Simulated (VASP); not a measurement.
# ScB2 (P6/mmm) in VASP: a series of runs

The runs below take ScB2 through single point, relaxation of cell and atoms, with PBEsol.

All numbers are computed with VASP 6.6.1; they aren't measurements. Logs are shortened: lines on timing, memory, paths and dates and some standing lists are left out, and cuts for length are marked.

### 1 The cell of the first run

Symmetry: P6/mmm, No. 191, hexagonal system. Conventional cell: a = 3.123 Å, b = 3.123 Å, c = 3.491 Å, α = 90.00°, β = 90.00°, γ = 120.00°. Sc (site symmetry 6/mmm) has 12 B at 2.51 Å and 6 Sc at 3.12 Å within 3.3 Å. B (site symmetry -6m2) has 3 B at 1.80 Å within 2.4 Å.

### 2 Single point, PBEsol

INCAR

```
ALGO     = Normal         # electronic algorithm
EDIFF    = 1E-6           # SCF threshold, eV
ENCUT    = 500            # plane-wave cutoff, eV
GGA      = PS             # functional
GGA_COMPAT= F            
ISIF     = 2              # what is computed and relaxed
ISMEAR   = 0              # smearing method
LASPH    = T              # aspherical terms in the spheres
LCHARG   = F              # write CHGCAR
LREAL    = F              # projectors in reciprocal space
LWAVE    = F              # write WAVECAR
NBANDS   = 16             # bands
NELM     = 120            # most SCF steps
PREC     = Accurate       # precision mode
SIGMA    = 0.1            # smearing width, eV
```

KPOINTS

```
k-points
0
Gamma
  10 10 5
```

POSCAR

```
ScB2
1.0
    3.1234798240      0.0000000000      0.0000000000
   -1.5617399120      2.7050128758      0.0000000000
    0.0000000000      0.0000000000      3.4908345742
Sc B
1 2
Direct
    0.0000000000      0.0000000000      0.0000000000
    0.3333333333      0.6666666667      0.5000042241
    0.6666666667      0.3333333333      0.4999957759
```

Potentials or basis: VASP PAW PBE potentials, release 64 (Sc_sv, B).

Launch:

```console
$ cat potpaw_PBE.64/Sc_sv/POTCAR potpaw_PBE.64/B/POTCAR > POTCAR
$ mpirun -np 1 vasp_std > vasp.out
```

OUTCAR:

```text
EDIFF = 1E-6
   ENCUT = 500
   GGA = PS
   ISIF = 2
   ISMEAR = 0
   LASPH = T
   LREAL = F
   NELM = 120
   PREC = Accurate

 ion  position               nearest neighbor table
   1  0.000  0.000  0.000-   2 2.51   3 2.51   3 2.51   2 2.51   3 2.51   2 2.51   2 2.51   3 2.51
                             2 2.51   3 2.51   2 2.51   3 2.51
   2  0.333  0.667  0.500-   3 1.80   3 1.80   3 1.80   1 2.51   1 2.51   1 2.51   1 2.51   1 2.51
                             1 2.51
   3  0.667  0.333  0.500-   2 1.80   2 1.80   2 1.80   1 2.51   1 2.51   1 2.51   1 2.51   1 2.51
                             1 2.51

  LATTYP: Found a hexagonal cell.
 ALAT       =     3.1234798240
 C/A-ratio  =     1.1176107325

  Lattice vectors:

 A1 = (   3.1234798240,   0.0000000000,   0.0000000000)
 A2 = (  -1.5617399120,   2.7050128758,   0.0000000000)
 A3 = (   0.0000000000,   0.0000000000,   3.4908345742)

Analysis of symmetry for initial positions (statically):
=====================================================================
 Subroutine PRICEL returns:
 Original cell was already a primitive cell.

 Routine SETGRP: Setting up the symmetry group for a
 hexagonal supercell.

 Subroutine GETGRP returns: Found 24 space group operations
 (whereof 24 operations were pure point group operations)
 out of a pool of 24 trial point group operations.

The static configuration has the point symmetry D_6h.

Analysis of symmetry for dynamics (positions and initial velocities):
=====================================================================
 Subroutine PRICEL returns:
 Original cell was already a primitive cell.

 Routine SETGRP: Setting up the symmetry group for a
 hexagonal supercell.

 Subroutine GETGRP returns: Found 24 space group operations
 (whereof 24 operations were pure point group operations)
 out of a pool of 24 trial point group operations.

The dynamic configuration has the point symmetry D_6h.

 Subroutine INISYM returns: Found 24 space group operations
 (whereof 24 operations are pure point group operations),
 and found     1 'primitive' translations

----------------------------------------------------------------------------------------

                                     Primitive cell

  volume of cell :      29.4942

  direct lattice vectors                    reciprocal lattice vectors
     3.123479824  0.000000000  0.000000000     0.320155742  0.184842004  0.000000000
    -1.561739912  2.705012876  0.000000000     0.000000000  0.369684007  0.000000000
     0.000000000  0.000000000  3.490834574     0.000000000  0.000000000  0.286464448

  length of vectors
     3.123479824  3.123479824  3.490834574     0.369684007  0.369684007  0.286464448

  position of ions in fractional coordinates (direct lattice)
     0.000000000  0.000000000  0.000000000
     0.333333333  0.666666667  0.500004224
     0.666666667  0.333333333  0.499995776

  ion indices of the primitive-cell ions
   primitive index   ion index
                 1           1
                 2           2
                 3           3

----------------------------------------------------------------------------------------

 KPOINTS: k-points

Automatic generation of k-mesh.
 Grid dimensions read from file:
 generate k-points for:   10   10    5

 Generating k-lattice:

  Cartesian coordinates                     Fractional coordinates (reciprocal lattice)
     0.032015574  0.018484200  0.000000000     0.100000000  0.000000000  0.000000000
     0.000000000  0.036968401  0.000000000     0.000000000  0.100000000  0.000000000
     0.000000000  0.000000000  0.057292890     0.000000000  0.000000000  0.200000000

  Length of vectors
     0.036968401  0.036968401  0.057292890

  Shift w.r.t. Gamma in fractional coordinates (k-lattice)
     0.000000000  0.000000000  0.000000000

 Subroutine IBZKPT returns following result:
 ===========================================

 Found     42 irreducible k-points:

 Following reciprocal coordinates:
            Coordinates               Weight
  0.000000  0.000000  0.000000      1.000000
  0.100000  0.000000  0.000000      6.000000
  0.200000  0.000000  0.000000      6.000000
  0.300000  0.000000  0.000000      6.000000
  0.400000  0.000000  0.000000      6.000000
  0.500000  0.000000  0.000000      3.000000
[... 16 lines left out ...]
  0.300000  0.100000  0.200000     24.000000
  0.400000  0.100000  0.200000     24.000000
 [... further k-points ...]
   k-points           NKPTS =     42   k-points in BZ     NKDIM =     42   number of bands    NBANDS=     16
   number of dos      NEDOS =    301   number of ions     NIONS =      3
   total plane-waves  NPLWV =  16128
   dimension x,y,z NGX =    24 NGY =   24 NGZ =   28
   dimension x,y,z NGXF=    48 NGYF=   48 NGZF=   56
   ions per type =               1   2
   NGX,Y,Z   is equivalent  to a cutoff of  12.77, 12.77, 13.33 a.u.
   NGXF,Y,Z  is equivalent  to a cutoff of  25.55, 25.55, 26.67 a.u.
 SYSTEM =  unknown system
   PREC   = accura    normal or accurate (medium, high low for compatibility)
   ISTART =      0    job   : 0-new  1-cont  2-samecut
   ICHARG =      2    charge: 1-file 2-atom 10-const
   ISPIN  =      1    spin polarized calculation?
   LNONCOLLINEAR =      F non collinear calculations
   LSORBIT =      F    spin-orbit coupling
   LASPH  =      T    aspherical Exc in radial PAW
   ENCUT  =  500.0 eV  36.75 Ry    6.06 a.u.   5.69  5.69  6.36*2*pi/ulx,y,z
   NELM   =    120;   NELMIN=  2; NELMDL= -5     # of ELM steps
   EDIFF  = 0.1E-05   stopping-criterion for ELM
   LREAL  =      F    real-space projection
   EDIFFG = 0.1E-04   stopping-criterion for IOM
   NSW    =      0    number of steps for IOM
   IBRION =     -1    ionic relax: 0-MD 1-quasi-New 2-CG
   NFREE  =      0    steps in history (QN), initial steepest desc. (CG)
   ISIF   =      2    stress and relaxation
   ISYM   =      2    0-nonsym 1-usesym 2-fastsym
   POTIM  = 0.5000    time-step for ionic-motion
   TEBEG  =    0.0;   TEEND  =   0.0 temperature during run
   PSTRESS=    0.0 pullay stress
   NELECT =      17.0000    total number of electrons
   NUPDOWN=      -1.0000    fix difference up-down
   EMIN   =  10.00;   EMAX   =-10.00  energy-range for DOS
   EFERMI =   0.00;   METHOD = LEGACY
   ISMEAR =     0;   SIGMA  =   0.10  broadening in eV -4-tet -1-fermi 0-gaus
   EFERMI_NEDOS =   21; number of points for ismear=-14 and -15
   IALGO  =     38    algorithm
   IMIX   =      4    mixing-type and parameters
     AMIX     =   0.40;   BMIX     =  1.00
     AMIX_MAG =   1.60;   BMIX_MAG =  1.00
  volume/ion in A,a.u.               =       9.83        66.35
  Fermi-wavevector in a.u.,A,eV,Ry     =   1.362423  2.574607 25.255094  1.856197
  Thomas-Fermi vector in A             =   2.488914
   LORBIT       =      0    0 simple, 1 ext, 2 COOP (PROOUT), +10 PAW based schemes
   GGA     = PS    functional components
   LHFCALC =     F    Hartree Fock is set to
   AEXX    =    0.0000 exact exchange contribution
   IVDW    =     0    specifies the selected vdW correction
   LEPSILON=     F    determine dielectric tensor
   LRPA    =     F    only Hartree local field effects (RPA)
 non-spin polarized calculation
 Gauss-broadening in eV      SIGMA  =   0.10
  energy-cutoff  :      500.00
  volume of cell :       29.49
 maximum number of plane-waves:       763
 NGX is ok and might be reduce to    24
   NGX = 11   NGY = 11   NGZ = 13

 number of electron      17.0000003 magnetization

 Free energy of the ion-electron system (eV)
  ---------------------------------------------------
  ext. energy  EPLUGINS =         0.00000000
  ---------------------------------------------------
  free energy    TOTEN  =       -23.35154359 eV

  energy without entropy =      -23.34677326  energy(sigma->0) =      -23.34915842

 E-fermi :   6.0285     XC(G=0): -12.1176

 val. band max:        5.9891317808   @ k =   0.2000   0.0000   0.0000
 cond. band min:       6.0552172971   @ k =   0.1000   0.1000   0.0000
 fundamental gap:      0.0660855164
 Fermi energy:         6.0285061138

 k-point     1 :       0.0000    0.0000    0.0000
  band No.  band energies     occupation
      1     -41.8649      2.00000
      2     -20.6951      2.00000
      3     -20.3656      2.00000
      4     -20.3656      2.00000
      5      -5.6235      2.00000
      6       4.5259      2.00000
[... 8 lines left out ...]
     15      12.7177      0.00000
     16      13.2527      0.00000

 k-point     2 :       0.1000    0.0000    0.0000
  band No.  band energies     occupation
      1     -41.8575      2.00000
      2     -20.6853      2.00000
      3     -20.4214      2.00000
      4     -20.3778      2.00000
      5      -5.4368      2.00000
      6       4.4547      2.00000
[... 8 lines left out ...]
     15      13.7042      0.00000
     16      13.9247      0.00000

 k-point     3 :       0.2000    0.0000    0.0000
  band No.  band energies     occupation
      1     -41.8381      2.00000
      2     -20.6595      2.00000
      3     -20.5648      2.00000
      4     -20.4094      2.00000
      5      -4.8943      2.00000
      6       3.1669      2.00000
[... 8 lines left out ...]
     15      14.1416      0.00000
     16      15.5085      0.00000

 k-point     4 :       0.3000    0.0000    0.0000
  band No.  band energies     occupation
      1     -41.8138      2.00000
      2     -20.7372      2.00000
      3     -20.6275      2.00000
      4     -20.4481      2.00000
      5      -4.0395      2.00000
      6       1.5384      2.00000
[... 8 lines left out ...]
     15      14.0446      0.00000
     16      15.9378      0.00000

 k-point     5 :       0.4000    0.0000    0.0000
  band No.  band energies     occupation
      1     -41.7942      2.00000
      2     -20.8730      2.00000
      3     -20.6014      2.00000
      4     -20.4792      2.00000
      5      -2.9221      2.00000
      6      -0.0814      2.00000
[... 8 lines left out ...]
     15      14.6695      0.00000
     16      15.2738      0.00000

 k-point     6 :       0.5000    0.0000    0.0000
  band No.  band energies     occupation
      1     -41.7866      2.00000
      2     -20.9240      2.00000
      3     -20.5915      2.00000
      4     -20.4911      2.00000
      5      -1.5995      2.00000
      6      -1.5760      2.00000
[... 8 lines left out ...]
     15      14.6631      0.00000
     16      15.0353      0.00000
[... 267 lines left out ...]
 k-point    21 :       0.1000    0.1000    0.2000
  band No.  band energies     occupation
      1     -41.8398      2.00000
      2     -20.7377      2.00000
      3     -20.5093      2.00000
      4     -20.3981      2.00000
      5      -4.6813      2.00000
      6       2.8265      2.00000
[... 8 lines left out ...]
     15      14.2842      0.00000
     16      14.6969      0.00000

 k-point    22 :       0.2000    0.1000    0.2000
  band No.  band energies     occupation
      1     -41.8180      2.00000
      2     -20.7061      2.00000
      3     -20.6535      2.00000
      4     -20.4425      2.00000
      5      -4.0585      2.00000
      6       2.3700      2.00000
[... 8 lines left out ...]
     15      14.7593      0.00000
     16      15.9797      0.00000

 k-point    23 :       0.3000    0.1000    0.2000
  band No.  band energies     occupation
      1     -41.7962      2.00000
      2     -20.7972      2.00000
      3     -20.6708      2.00000
      4     -20.4871      2.00000
      5      -3.1796      2.00000
      6       0.8163      2.00000
[... 8 lines left out ...]
     15      14.9491      0.00000
     16      17.0204      0.00000

 k-point    24 :       0.4000    0.1000    0.2000
  band No.  band energies     occupation
      1     -41.7826      2.00000
      2     -20.8827      2.00000
      3     -20.6505      2.00000
      4     -20.5145      2.00000
      5      -2.1128      2.00000
      6      -0.6203      2.00000
[... 8 lines left out ...]
     15      15.0617      0.00000
     16      16.9077      0.00000

 [... further k-points ...]

------------------------ aborting loop because EDIFF is reached ----------------------------------------

  FORCE on cell =-STRESS in cart. coord.  units (eV):
  Direction    XX          YY          ZZ          XY          YZ          ZX
  --------------------------------------------------------------------------------------
  -------------------------------------------------------------------------------------
  Total        0.0978167      0.0978167      0.1151197      0.0000000      0.0000000     -0.0000000
  in kB        5.3135692      5.3135692      6.2534962      0.0000000      0.0000000     -0.0000000
  external PRESSURE =       5.6268782 kB  Pullay stress =       0.0000000 kB

 VOLUME and BASIS-vectors are now :
 -----------------------------------------------------------------------------
  energy-cutoff  :      500.00
  volume of cell :       29.49
      direct lattice vectors                 reciprocal lattice vectors
     3.123479824  0.000000000  0.000000000     0.320155742  0.184842004  0.000000000
    -1.561739912  2.705012876  0.000000000     0.000000000  0.369684007  0.000000000
     0.000000000  0.000000000  3.490834574     0.000000000  0.000000000  0.286464448

 POSITION                                       TOTAL-FORCE (eV/Angst)
 -----------------------------------------------------------------------------------
      0.00000      0.00000      0.00000        -0.000000      0.000000      0.000000
     -0.00000      1.80334      1.74543         0.000000      0.000000      0.000000
      1.56174      0.90167      1.74540        -0.000000      0.000000      0.000000
 -----------------------------------------------------------------------------------
    total drift:                                0.000000      0.000000      0.000000

  FREE ENERGIE OF THE ION-ELECTRON SYSTEM (eV)
  ---------------------------------------------------
  free  energy   TOTEN  =       -23.3515435918 eV

  energy  without entropy=      -23.3467732555  energy(sigma->0) =      -23.34915842
```

Wall time 24 s (1 thread of Intel Xeon 8481C, shared host); peak memory 0.15 GiB.

What came out:

- Free energy: -23.3515 eV
- Pressure: 0.6 GPa
- Band gap on the k mesh: zero (an odd number of electrons rules out a gap without spin polarisation)

Levels at points of the mesh, in eV from the Fermi level:
```
           k point  band 5  band 6  band 7  band 8  band 9  band 10  band 11  band 12
(0.00, 0.00, 0.00)  -11.65   -1.50   -0.87   -0.87   -0.44     4.24     4.24     5.03
(0.50, 0.00, 0.00)   -7.63   -7.60   -1.91   -1.87   -0.44     3.53     3.77     5.22
```

Caveat: the PAW data sets were made with another functional, which shifts forces and pressure a little; an odd number of electrons without spin polarisation forces a metal; a magnetic or distorted state may lie lower.

(Continued in part 2 of 2.)

The gap in the log of VASP goes by the Fermi energy; the results here count the filled bands.